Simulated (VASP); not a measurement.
# A VASP study of Gd (Gadolinium) (LDA + U): structure first, properties next, part 4 of 12

What structure does Gd (Gadolinium) take at this level, and what are its properties? The start is a cell from a database of measured crystal structures.

VASP 6.6.1, plane waves and PAW; the level of theory is named at each step.

Still holding for the runs below: The k-mesh is coarse for a metal.

So far, moment of the cell, from the last line of the log (μB): step 2 (magnetic order: ferromagnetic) 15.5.

## Step 5: Magnetic order: antiferromagnetic, q = (1/2, 1/2, 1/2)

Level of this step: LDA, DFT+U (Gd f 5 eV), spin-polarised from an antiferromagnetic start; plane waves and PAW (Gd) (VASP).

Next, a pattern with opposite moments, which needs a doubled cell; q is given in the reciprocal vectors of the primitive cell.

The input, INCAR:

```
SYSTEM = Gd
PREC = Accurate
ENCUT = 450
EDIFF = 1E-06
NELM = 150
ISMEAR = 1
SIGMA = 0.2
LREAL = .FALSE.
ALGO = Normal
GGA = CA
NBANDS = 46
ISPIN = 2
MAGMOM = 7 -7 7 -7
LDAU = .TRUE.
LDAUTYPE = 2
LDAUL = 3
LDAUU = 5
LDAUJ = 0
LDAUPRINT = 1
LASPH = .TRUE.
LMAXMIX = 6
AMIX = 0.2
BMIX = 1E-04
AMIX_MAG = 0.8
BMIX_MAG = 1E-04
LORBIT = 11
LWAVE = .FALSE.
LCHARG = .FALSE.
KPAR = 4
ISIF = 2
```

The input, POSCAR:

```
Gd
1.0
    7.2720000000      0.0000000000      0.0000000000
    1.8180000000      3.1488683682      0.0000000000
    3.6360000000      0.0000000000      5.7826000000
Gd
4
Direct
    0.7083333333      0.6666666667      0.2500000000
    0.2083333333      0.6666666667      0.2500000000
    0.7916666667      0.3333333333      0.7500000000
    0.2916666667      0.3333333333      0.7500000000
```

The input, KPOINTS:

```
Automatic mesh
0
Gamma
7 7 7
0 0 0
```

Potentials, in the order of the species: Gd (PBE family, release 64).

Run with:

```
$ mpirun -np 4 vasp_std
```

The log of the run:

```text
[... set-up lines as in an earlier step ...]
 entering main loop
       N       E                     dE             d eps       ncg     rms          rms(c)
DAV:   1     0.845549383865E+03    0.84555E+03   -0.18020E+04 22550   0.659E+03
DAV:   2     0.322429125121E+03   -0.52312E+03   -0.46115E+03 28944   0.840E+02
DAV:   3     0.492913858799E+02   -0.27314E+03   -0.26737E+03 31408   0.503E+02
DAV:   4    -0.852110490398E+01   -0.57812E+02   -0.56824E+02 35292   0.215E+02
DAV:   5    -0.198693739132E+02   -0.11348E+02   -0.11206E+02 36374   0.110E+02    0.273E+02
DAV:   6    -0.403548847895E+02   -0.20486E+02   -0.34700E+01 32576   0.115E+02    0.220E+02
DAV:   7    -0.429985769306E+02   -0.26437E+01   -0.25183E+01 36384   0.491E+01    0.114E+02
DAV:   8    -0.437571355323E+02   -0.75856E+00   -0.13298E+01 34928   0.347E+01    0.329E+01
DAV:   9    -0.447962607414E+02   -0.10391E+01   -0.53245E+00 35080   0.254E+01    0.350E+01
DAV:  10    -0.450105158949E+02   -0.21426E+00   -0.21509E+00 36456   0.110E+01    0.370E+01
DAV:  11    -0.450919723708E+02   -0.81456E-01   -0.69956E-01 34962   0.775E+00    0.482E+01
DAV:  12    -0.451237852794E+02   -0.31813E-01   -0.33362E-01 36456   0.528E+00    0.631E+00
DAV:  13    -0.451322512044E+02   -0.84659E-02   -0.11525E-01 34872   0.323E+00    0.109E+01
DAV:  14    -0.451358891515E+02   -0.36379E-02   -0.50596E-02 36464   0.229E+00    0.977E+00
DAV:  15    -0.451376029379E+02   -0.17138E-02   -0.18675E-02 35048   0.103E+00    0.905E+00
DAV:  16    -0.451380864495E+02   -0.48351E-03   -0.10430E-02 36448   0.104E+00    0.422E+00
DAV:  17    -0.451384150476E+02   -0.32860E-03   -0.52519E-03 35640   0.631E-01    0.263E+00
DAV:  18    -0.451386663162E+02   -0.25127E-03   -0.28697E-03 36488   0.458E-01    0.140E+00
DAV:  19    -0.451387848357E+02   -0.11852E-03   -0.13943E-03 35552   0.317E-01    0.596E-01
DAV:  20    -0.451388636520E+02   -0.78816E-04   -0.80528E-04 36400   0.246E-01    0.324E-01
DAV:  21    -0.451389063954E+02   -0.42743E-04   -0.43213E-04 35624   0.150E-01    0.131E-01
DAV:  22    -0.451389348562E+02   -0.28461E-04   -0.28312E-04 36224   0.135E-01    0.135E-01
DAV:  23    -0.451389508132E+02   -0.15957E-04   -0.16228E-04 34400   0.909E-02    0.581E-02
DAV:  24    -0.451389612812E+02   -0.10468E-04   -0.10478E-04 32240   0.771E-02    0.211E-02
DAV:  25    -0.451389675392E+02   -0.62580E-05   -0.62606E-05 29808   0.572E-02    0.173E-02
DAV:  26    -0.451389716672E+02   -0.41280E-05   -0.41280E-05 26216   0.482E-02    0.178E-02
DAV:  27    -0.451389741390E+02   -0.24718E-05   -0.24724E-05 19984   0.374E-02    0.289E-02
DAV:  28    -0.451389758110E+02   -0.16720E-05   -0.16726E-05 18632   0.339E-02    0.235E-02
DAV:  29    -0.451389769083E+02   -0.10973E-05   -0.10925E-05 17712   0.273E-02    0.149E-02
DAV:  30    -0.451389776462E+02   -0.73790E-06   -0.73290E-06 17560   0.248E-02
   1 F= -.45138978E+02 E0= -.45136007E+02  d E =-.891234E-02  mag=    -0.0000
```

It took 5.6 min on 4 MPI ranks of Intel Xeon 6975P-C (Granite Rapids), shared host; peak memory 2.9 GiB; 22 min of CPU time.

From OUTCAR (step 5):

```text
   k-points           NKPTS =    100   k-points in BZ     NKDIM =    100   number of bands    NBANDS=     46

   ENCUT  =  450.0 eV  33.07 Ry    5.75 a.u.  12.58  6.29 11.81*2*pi/ulx,y,z

   NELECT =      72.0000    total number of electrons

atom =   1  type =  1  l = 3

 onsite density matrix

spin component  1

  0.9895  0.0000  0.0000 -0.0001 -0.0000 -0.0000 -0.0000
  0.0000  0.9895 -0.0000 -0.0000 -0.0000 -0.0000  0.0000
  0.0000 -0.0000  0.9892 -0.0000 -0.0000 -0.0000 -0.0000
 -0.0001 -0.0000 -0.0000  0.9894  0.0000  0.0000  0.0000
 -0.0000 -0.0000 -0.0000  0.0000  0.9892 -0.0000 -0.0000
 -0.0000 -0.0000 -0.0000  0.0000 -0.0000  0.9895  0.0000
 -0.0000  0.0000 -0.0000  0.0000 -0.0000  0.0000  0.9892

spin component  2

  0.0035 -0.0001 -0.0000  0.0003  0.0001  0.0000  0.0000
 -0.0001  0.0021 -0.0001  0.0003  0.0001  0.0001 -0.0000
 -0.0000 -0.0001  0.0009  0.0001 -0.0000 -0.0000 -0.0000
  0.0003  0.0003  0.0001  0.0033 -0.0001 -0.0002 -0.0000
  0.0001  0.0001 -0.0000 -0.0001  0.0009 -0.0001 -0.0000
  0.0000  0.0001 -0.0000 -0.0002 -0.0001  0.0022 -0.0001
  0.0000 -0.0000 -0.0000 -0.0000 -0.0000 -0.0001  0.0007

 occupancies and eigenvectors

  o =  0.0007  v =  0.0000  0.0000  0.0000  0.0000  0.0000  0.0000  0.0000 -0.0000  0.0316  0.1625 -0.0000  0.0938  0.0548  0.9802      0.0000  0.0000  0.0000  0.0000  0.0000  0.0000  0.0000  0.0000  0.0000  0.0000  0.0000  0.0000  0.0000  0.0000
  o =  0.0009  v =  0.0000  0.0000  0.0000  0.0000  0.0000  0.0000  0.0000 -0.0477 -0.1141 -0.4930  0.0894  0.8540  0.0659 -0.0000      0.0000  0.0000  0.0000  0.0000  0.0000  0.0000  0.0000  0.0000  0.0000  0.0000  0.0000  0.0000  0.0000  0.0000
  o =  0.0009  v =  0.0000  0.0000  0.0000  0.0000  0.0000  0.0000  0.0000 -0.0000 -0.0099 -0.8502  0.0000 -0.4909 -0.0171  0.1893      0.0000  0.0000  0.0000  0.0000  0.0000  0.0000  0.0000  0.0000  0.0000  0.0000  0.0000  0.0000  0.0000  0.0000
  o =  0.0020  v =  0.0000  0.0000  0.0000  0.0000  0.0000  0.0000  0.0000  0.0966  0.8286 -0.0766 -0.2277  0.1326 -0.4784  0.0000      0.0000  0.0000  0.0000  0.0000  0.0000  0.0000  0.0000  0.0000  0.0000  0.0000  0.0000  0.0000  0.0000  0.0000
  o =  0.0023  v =  0.0000  0.0000  0.0000  0.0000  0.0000  0.0000  0.0000  0.0000  0.4989 -0.0272 -0.0000 -0.0157  0.8641 -0.0584      0.0000  0.0000  0.0000  0.0000  0.0000  0.0000  0.0000  0.0000  0.0000  0.0000  0.0000  0.0000  0.0000  0.0000
  o =  0.0032  v =  0.0000  0.0000  0.0000  0.0000  0.0000  0.0000  0.0000  0.6453 -0.2137 -0.0318 -0.7202  0.0551  0.1234  0.0000      0.0000  0.0000  0.0000  0.0000  0.0000  0.0000  0.0000  0.0000  0.0000  0.0000  0.0000  0.0000  0.0000  0.0000
  o =  0.0037  v =  0.0000  0.0000  0.0000  0.0000  0.0000  0.0000  0.0000 -0.7563 -0.0693 -0.0058 -0.6492  0.0100  0.0400  0.0000      0.0000  0.0000  0.0000  0.0000  0.0000  0.0000  0.0000  0.0000  0.0000  0.0000  0.0000  0.0000  0.0000  0.0000
  o =  0.9891  v = -0.0000  0.0241  0.7422 -0.0000  0.4285  0.0418  0.5130  0.0000  0.0000  0.0000  0.0000  0.0000  0.0000  0.0000      0.0000  0.0000  0.0000  0.0000  0.0000  0.0000  0.0000  0.0000  0.0000  0.0000  0.0000  0.0000  0.0000  0.0000
  o =  0.9892  v =  0.0300  0.0034 -0.4977 -0.0905  0.8621 -0.0020 -0.0000  0.0000  0.0000  0.0000  0.0000  0.0000  0.0000  0.0000      0.0000  0.0000  0.0000  0.0000  0.0000  0.0000  0.0000  0.0000  0.0000  0.0000  0.0000  0.0000  0.0000  0.0000
  o =  0.9892  v =  0.0000 -0.0255 -0.4424 -0.0000 -0.2554 -0.0441  0.8582  0.0000  0.0000  0.0000  0.0000  0.0000  0.0000  0.0000      0.0000  0.0000  0.0000  0.0000  0.0000  0.0000  0.0000  0.0000  0.0000  0.0000  0.0000  0.0000  0.0000  0.0000
  o =  0.9894  v =  0.4159  0.2123 -0.0329  0.8732  0.0571 -0.1226 -0.0000  0.0000  0.0000  0.0000  0.0000  0.0000  0.0000  0.0000      0.0000  0.0000  0.0000  0.0000  0.0000  0.0000  0.0000  0.0000  0.0000  0.0000  0.0000  0.0000  0.0000  0.0000
[...]
o =  0.0037  v =  0.0000  0.0000  0.0000  0.0000  0.0000  0.0000  0.0000 -0.7563 -0.0693 -0.0058 -0.6492  0.0100  0.0400  0.0000      0.0000  0.0000  0.0000  0.0000  0.0000  0.0000  0.0000  0.0000  0.0000  0.0000  0.0000  0.0000  0.0000  0.0000
  o =  0.9891  v = -0.0000  0.0241  0.7422 -0.0000  0.4285  0.0418  0.5130  0.0000  0.0000  0.0000  0.0000  0.0000  0.0000  0.0000      0.0000  0.0000  0.0000  0.0000  0.0000  0.0000  0.0000  0.0000  0.0000  0.0000  0.0000  0.0000  0.0000  0.0000
  o =  0.9892  v =  0.0300  0.0034 -0.4977 -0.0905  0.8621 -0.0020 -0.0000  0.0000  0.0000  0.0000  0.0000  0.0000  0.0000  0.0000      0.0000  0.0000  0.0000  0.0000  0.0000  0.0000  0.0000  0.0000  0.0000  0.0000  0.0000  0.0000  0.0000  0.0000
  o =  0.9892  v =  0.0000 -0.0255 -0.4424 -0.0000 -0.2554 -0.0441  0.8582  0.0000  0.0000  0.0000  0.0000  0.0000  0.0000  0.0000      0.0000  0.0000  0.0000  0.0000  0.0000  0.0000  0.0000  0.0000  0.0000  0.0000  0.0000  0.0000  0.0000  0.0000
  o =  0.9894  v =  0.4159  0.2123 -0.0329  0.8732  0.0571 -0.1226 -0.0000  0.0000  0.0000  0.0000  0.0000  0.0000  0.0000  0.0000      0.0000  0.0000  0.0000  0.0000  0.0000  0.0000  0.0000  0.0000  0.0000  0.0000  0.0000  0.0000  0.0000  0.0000
  o =  0.9894  v = -0.0000 -0.4988  0.0585 -0.0000  0.0338 -0.8639 -0.0190  0.0000  0.0000  0.0000  0.0000  0.0000  0.0000  0.0000      0.0000  0.0000  0.0000  0.0000  0.0000  0.0000  0.0000  0.0000  0.0000  0.0000  0.0000  0.0000  0.0000  0.0000
  o =  0.9895  v = -0.8243  0.4395 -0.0226  0.2467  0.0392 -0.2538  0.0000  0.0000  0.0000  0.0000  0.0000  0.0000  0.0000  0.0000      0.0000  0.0000  0.0000  0.0000  0.0000  0.0000  0.0000  0.0000  0.0000  0.0000  0.0000  0.0000  0.0000  0.0000
  o =  0.9896  v = -0.3829 -0.7153 -0.0260  0.4104  0.0451  0.4130  0.0000  0.0000  0.0000  0.0000  0.0000  0.0000  0.0000  0.0000      0.0000  0.0000  0.0000  0.0000  0.0000  0.0000  0.0000  0.0000  0.0000  0.0000  0.0000  0.0000  0.0000  0.0000

atom =   4  type =  1  l = 3

 onsite density matrix

spin component  1

spin component  2

 occupancies and eigenvectors

 E-fermi :   2.7294

 spin component 1
 k-point     1 :       0.0000    0.0000    0.0000
  band No.  band energies     occupation
    ...
     32       0.6143      1.00000
     33       0.8975      1.00000
     34       0.9044      1.00000
     35       2.6121      0.91396
     36       2.6522      0.80148
     37       4.0940     -0.00000
     38       4.3251     -0.00000
     39       4.3681     -0.00000
     40       4.4458     -0.00000
     41       4.4681     -0.00000
    ...

 k-point     2 :       0.1429    0.0000    0.0000
  band No.  band energies     occupation
    ...
     31      -1.7874      1.00000
     32       0.7062      1.00000
     33       0.8076      1.00000
     34       1.0564      1.00000
     35       2.5287      1.02549
     36       2.7494      0.41600
     37       3.8662     -0.00000
     38       4.0556     -0.00000
     39       4.2955     -0.00000
     40       4.3737     -0.00000
    ...

  Total       -3.0509024     -3.3123505     -3.7535275     -0.2264207      0.1063627     -0.1842255
  in kB      -36.9153819    -40.0788586    -45.4170224     -2.7396512      1.2869697     -2.2290961
  external PRESSURE =     -40.8037543 kB  Pullay stress =       0.0000000 kB

 POSITION                                       TOTAL-FORCE (eV/Angst)
 -----------------------------------------------------------------------------------
      7.27200      2.09925      1.44565        -0.004850      0.002800     -0.032966
      3.63600      2.09925      1.44565        -0.004850      0.002800     -0.032966
      9.09000      1.04962      4.33695         0.004850     -0.002800      0.032966
      5.45400      1.04962      4.33695         0.004850     -0.002800      0.032966
 -----------------------------------------------------------------------------------
    total drift:                                0.000000      0.000000      0.000000

  FREE ENERGIE OF THE ION-ELECTRON SYSTEM (eV)
  ---------------------------------------------------
  free  energy   TOTEN  =       -45.1389776462 eV

  energy  without entropy=      -45.1300653029  energy(sigma->0) =      -45.13600687

 magnetization (x)
# of ion       s       p       d       f       tot
--------------------------------------------------
    1        0.010  -0.057   0.180   6.907   7.040
    2       -0.010   0.057  -0.180  -6.907  -7.040
    3        0.010  -0.057   0.180   6.907   7.040
    4       -0.010   0.057  -0.180  -6.907  -7.040
--------------------------------------------------
tot          0.000   0.000  -0.000   0.000   0.000

[... 15 further parts left out ...]
```

At this level the cell is under a tension of 4.1 GPa, so at these settings it is away from equilibrium.

This step gave:

```yaml
scf_cycles: 30
irreducible_k_points: 100
symmetry_operations: 4
free_energy_toten: -45.14 eV
energy_at_zero_smearing: -45.14 eV
fermi_energy: 2.729 eV
pressure: -4.080 GPa
```

Spin moment in the PAW sphere by atom:

```csv
atom,spin moment in the PAW sphere (μB)
Gd1,7.04
Gd2,-7.04
Gd3,7.04
Gd4,-7.04
```

The energy lies +36.8 meV an atom from the first pattern. The run ends antiferromagnetic with a largest moment of 7.04 μB, and the mesh shows no gap.

[end of part 4 of 12]

[Lines on the potential files, build, host, timing and source positions are cut from VASP's logs without a mark.]

[Logs are printed without paths, hosts, clocks, repeated set-up lines and the standing remarks that a program may print on its own settings, such as how far it seeks lower states.]

[Hosts, paths, dates, database ids (printed as entryN), source tags and the programs' standing remarks are cut or masked in the printed files.]

[A measured line is paired with the nearest computed mode of its activity, which favours agreement.]

[In band tables of VASP the shares of atoms and orbitals are scaled to a sum of 1 inside the atoms' spheres.]
